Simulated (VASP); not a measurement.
Computed with PBE GGA, VASP's PBE PAW potentials (set 64) (plane waves; VASP 6.6.1).

VASP input:

KPOINTS:
```
Automatic mesh
0
Gamma
6 6 6
0 0 0
```

File POSCAR:
```
BaSnO3
1
    4.1882094182     0.0000000000     0.0000000000
    0.0000000000     4.1882094182     0.0000000000
    0.0000000000     0.0000000000     4.1882094182
Ba Sn O
1 1 3
Direct
  0.0000000000   0.0000000000   0.0000000000
  0.5000000000   0.5000000000   0.5000000000
  0.5000000000   0.0000000000   0.5000000000
  0.0000000000   0.5000000000   0.5000000000
  0.5000000000   0.5000000000   0.0000000000
```

**INCAR**
```
SYSTEM = BaSnO3
PREC = Accurate
ENCUT = 520
EDIFF = 1E-7
NELM = 100
ALGO = Normal
LREAL = .FALSE.
LASPH = .TRUE.
ISMEAR = -5
GGA = PE
LMAXMIX = 4
LWAVE = .FALSE.
LCHARG = .TRUE.
LORBIT = 11
NEDOS = 601
ISIF = 2
LEFG = .TRUE.
```

POTCAR, in this order: Ba_sv Sn_d O (PBE.64 set). Program: vasp_std.

Unless said otherwise, spin-orbit coupling is left out, though it shifts the bands of the heavy elements here.

Problem. Predict the energy per atom (σ→0), band gap (on the k-mesh).

Solution. 
```yaml
energy per atom (σ→0): -6.286 eV/atom
band gap (on the k-mesh): 0.33 eV
```

### OSZICAR
```
...
DAV:   9    -0.314311893254E+02    0.90938E-02   -0.70531E-02  1515   0.240E+00    0.149E-01
DAV:  10    -0.314319930960E+02   -0.80377E-03   -0.51517E-03  1418   0.770E-01    0.644E-02
DAV:  11    -0.314320456853E+02   -0.52589E-04   -0.10873E-03  1573   0.311E-01    0.317E-02
DAV:  12    -0.314320323851E+02    0.13300E-04   -0.76493E-05  1348   0.698E-02    0.159E-02
DAV:  13    -0.314320294293E+02    0.29558E-05   -0.26478E-05  1404   0.336E-02    0.314E-03
DAV:  14    -0.314320295798E+02   -0.15049E-06   -0.98409E-07  1478   0.871E-03    0.267E-03
DAV:  15    -0.314320295682E+02    0.11626E-07   -0.36749E-08   742   0.148E-03
   1 F= -.31432030E+02 E0= -.31432030E+02  d E =0.000000E+00
```

The compound is BaSnO3 in the cubic perovskite structure. It was relaxed first, which changed the volume by +5 %.
